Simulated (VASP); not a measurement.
Output of a VASP run:

### OSZICAR
```
       N       E                     dE             d eps       ncg     rms          rms(c)
DAV:   1     0.392642445917E+03    0.39264E+03   -0.29066E+04  1320   0.165E+03
DAV:   2    -0.406230679970E+01   -0.39670E+03   -0.38583E+03  1449   0.367E+02
DAV:   3    -0.275515579949E+02   -0.23489E+02   -0.23265E+02  1486   0.881E+01
DAV:   4    -0.278761713411E+02   -0.32461E+00   -0.32386E+00  1442   0.111E+01
DAV:   5    -0.278792037692E+02   -0.30324E-02   -0.30284E-02  1547   0.104E+00    0.234E+01
DAV:   6    -0.241940225209E+02    0.36852E+01   -0.22841E+01  1601   0.375E+01    0.137E+01
DAV:   7    -0.239739531283E+02    0.22007E+00   -0.20935E+00  1404   0.121E+01    0.984E+00
DAV:   8    -0.240632993522E+02   -0.89346E-01   -0.14084E+00  1441   0.634E+00    0.398E+00
DAV:   9    -0.239432830467E+02    0.12002E+00   -0.34916E-01  1699   0.383E+00    0.105E+00
DAV:  10    -0.239403839629E+02    0.28991E-02   -0.52150E-02  1362   0.127E+00    0.146E-01
DAV:  11    -0.239404639743E+02   -0.80011E-04   -0.53417E-04  1538   0.146E-01    0.109E-01
DAV:  12    -0.239404697838E+02   -0.58095E-05   -0.45221E-05  1498   0.504E-02    0.496E-02
DAV:  13    -0.239404579822E+02    0.11802E-04   -0.54884E-05  1882   0.577E-02    0.614E-03
DAV:  14    -0.239404584056E+02   -0.42344E-06   -0.59362E-06  1338   0.155E-02    0.543E-03
DAV:  15    -0.239404582081E+02    0.19749E-06   -0.57828E-07  1261   0.431E-03    0.829E-04
DAV:  16    -0.239404581896E+02    0.18485E-07   -0.12983E-08   697   0.918E-04
   1 F= -.23940458E+02 E0= -.23940590E+02  d E =0.395016E-03
```

**OUTCAR**
```
------------------------ aborting loop because EDIFF is reached ----------------------------------------
  FORCE on cell =-STRESS in cart. coord.  units (eV):
  Direction    XX          YY          ZZ          XY          YZ          ZX
  --------------------------------------------------------------------------------------
  Total        1.7326891      1.7326891      1.7326891      0.0000000     -0.0000000      0.0000000
  in kB       27.4675921     27.4675921     27.4675921      0.0000000     -0.0000000      0.0000000
  external PRESSURE =      27.4675921 kB  Pullay stress =       0.0000000 kB
  volume of cell :      101.07
      direct lattice vectors                 reciprocal lattice vectors
     4.658043557  0.000000000  0.000000000     0.214682406  0.000000000  0.000000000
     0.000000000  4.658043557  0.000000000     0.000000000  0.214682406  0.000000000
     0.000000000  0.000000000  4.658043557     0.000000000  0.000000000  0.214682406
  FREE ENERGIE OF THE ION-ELECTRON SYSTEM (eV)
  ---------------------------------------------------
  free  energy   TOTEN  =       -23.9404581896 eV

  energy  without entropy=      -23.9408532055  energy(sigma->0) =      -23.94058986
```
(Selected blocks of OUTCAR.)

**POSCAR**
```
Ag2O
1
    4.6580435567     0.0000000000     0.0000000000
    0.0000000000     4.6580435567     0.0000000000
    0.0000000000     0.0000000000     4.6580435567
Ag O
4 2
Direct
  0.7500000000   0.2500000000   0.7500000000
  0.2500000000   0.7500000000   0.7500000000
  0.7500000000   0.7500000000   0.2500000000
  0.2500000000   0.2500000000   0.2500000000
  0.0000000000   0.0000000000   0.0000000000
  0.5000000000   0.5000000000   0.5000000000
```

### Question
Reconstruct the remaining input files.

### Answer
Several could match; the one computed here: the input of the run itself, PBEsol GGA, plane waves, VASP's PBE PAW potentials (set 64).

File KPOINTS:
```
Automatic mesh
0
Gamma
7 7 7
0 0 0
```

INCAR:
```
# general
SYSTEM  = Ag2O
PREC    = Accurate
ENCUT   = 520   # plane-wave cut-off (eV)
LREAL   = .FALSE.   # projection in real space or not
LASPH   = .TRUE.   # aspherical one-centre terms

# electronic loop
EDIFF   = 1E-7
NELM    = 100   # most electronic steps
ALGO    = Normal   # blocked Davidson
LMAXMIX = 4   # l cut-off of mixed one-centre charges

# smearing
ISMEAR  = 1   # Methfessel-Paxton
SIGMA   = 0.1   # width (eV)

# functional
GGA     = PS   # PBEsol

# ions
ISIF    = 2   # forces and stress, cell fixed

# output
LWAVE   = .FALSE.
LCHARG  = .FALSE.
```

POTCAR, in this order: Ag O (PBE.64 set). Program: vasp_std.

The compound is Ag2O in the cuprite structure. This cell is one point of a volume scan, at 0.97 of the reference volume.
